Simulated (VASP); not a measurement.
Ab initio molecular dynamics of Sn, 16 atoms on a 1×1×1 Γ-centred mesh, 50 steps of 2 fs from the perfect lattice with velocities for 500 K (Nosé-Hoover thermostat). Computed with PBE GGA, VASP's PBE PAW potentials (set 64) (plane waves; VASP).

Last frame:

```xyz
16
Lattice="0.0000 6.4890 6.4890 6.4890 0.0000 6.4890 6.4890 6.4890 0.0000" Properties=species:S:1:pos:R:3 pbc="T T T"
Sn     0.1160     0.1220     0.1093
Sn     3.5449     3.1202     0.1618
Sn     3.2509     0.0016     3.2231
Sn     6.5481     3.3345     3.1698
Sn    -0.2143     3.2703     3.3070
Sn     3.1457     6.4860     3.1294
Sn     3.3910     3.0883     6.4758
Sn     6.5157     6.5735     6.4308
Sn     1.5871     1.6867     1.7580
Sn     4.9083     4.9874     1.6105
Sn     5.0451     1.6003     4.7682
Sn     8.1755     4.8802     4.8880
Sn     1.4699     4.7810     5.0300
Sn     4.5730     7.8396     4.8906
Sn     4.8520     4.9268     7.9392
Sn     7.9812     8.1917     7.9985
```

**Question.** Give the radial distribution function of this frame (0.1 Å smoothing).

**Answer.** 
```csv
r (Å),g(r)
0.900,0.00
1.000,0.00
1.100,0.00
1.200,0.00
1.300,0.00
1.400,0.00
1.500,0.00
1.600,0.00
1.700,0.00
1.800,0.00
1.900,0.00
2.000,0.00
2.100,0.00
2.200,0.00
2.300,0.00
2.400,0.03
2.500,0.25
2.600,1.25
2.700,3.20
2.800,4.23
2.900,2.88
3.000,1.22
3.100,0.50
3.200,0.17
3.300,0.03
3.400,0.00
3.500,0.00
3.600,0.00
3.700,0.00
3.800,0.00
3.900,0.00
4.000,0.02
4.100,0.13
4.200,0.48
4.300,1.10
4.400,1.99
4.500,3.00
4.600,3.36
4.700,2.68
4.800,1.68
4.900,1.04
5.000,0.80
```
The highest peak lies at 2.80 Å.

Over the second half of the run the temperature averaged 329 K; the conserved energy drifted by 0.2 meV/atom. The run is too short for converged averages, and the Γ point alone samples so small a cell crudely.

The cell is a supercell, built from Sn (diamond, grey tin, stable below 13 °C). Its lattice is the typed one, not relaxed at this level.
